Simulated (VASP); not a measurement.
All values below come from exact exchange on PBE orbitals, VASP's PBE PAW potentials (set 64) (plane waves; VASP 6.6.1).

Input for VASP

File POSCAR:
```
BP
1
    0.0000000000     2.2393210000     2.2393210000
    2.2393210000     0.0000000000     2.2393210000
    2.2393210000     2.2393210000     0.0000000000
B P
1 1
Direct
  0.0000000000   0.0000000000   0.0000000000
  0.2500000000   0.2500000000   0.2500000000
```

**INCAR**
```
! general
SYSTEM    =  BP
PREC      =  Normal
ENCUT     =  500
LREAL     =  .FALSE.   ! projection in real space or not
LASPH     =  .TRUE.   ! aspherical one-centre terms
ISYM      =  3

! electronic loop
EDIFF     =  1E-8
NELM      =  1
ALGO      =  Eigenval

! smearing
ISMEAR    =  0   ! Gaussian
SIGMA     =  0.01   ! width (eV)

! functional
GGA       =  PE   ! PBE
AGGAC     =  0.0
ALDAC     =  0.0
LHFCALC   =  .TRUE.
AEXX      =  1.0
PRECFOCK  =  Normal

! output
LWAVE     =  .FALSE.
LCHARG    =  .FALSE.
```

### KPOINTS
```
Automatic mesh
0
Gamma
4 4 4
0 0 0
```

POTCAR, in this order: B_GW P_GW (PBE.64 set). Program: vasp_std. Read from the step before: WAVECAR.

What VASP printed:

### OSZICAR
```
       N       E                     dE             d eps       ncg     rms          rms(c)
EIG:   1    -0.209156226391E+02   -0.20916E+02    0.00000E+00     0   0.000E+00
   1 F= -.20915623E+02 E0= -.20915623E+02  d E =-.293983E-42
```

### OUTCAR
```
------------------------ aborting loop because EDIFF is reached ----------------------------------------
  volume of cell :       22.46
      direct lattice vectors                 reciprocal lattice vectors
     0.000000000  2.239321000  2.239321000    -0.223281968  0.223281968  0.223281968
     2.239321000  0.000000000  2.239321000     0.223281968 -0.223281968  0.223281968
     2.239321000  2.239321000  0.000000000     0.223281968  0.223281968 -0.223281968
  FREE ENERGIE OF THE ION-ELECTRON SYSTEM (eV)
  ---------------------------------------------------
  free  energy   TOTEN  =       -20.9156226391 eV

  energy  without entropy=      -20.9156226391  energy(sigma->0) =      -20.91562264

  exchange ACFDT corr.  =         0.00000000  see jH, gK, PRB 81, 115126
```
(Selected blocks of OUTCAR.)

This step gives the energy with exact exchange only; no correlation energy is included.

The compound is BP in the zinc blende structure. This cell is one point of a volume scan, at 0.96 of the reference volume. The k-mesh is coarse (spacing up to 0.61 per Å, 2π included), so the numbers may not be converged in it.
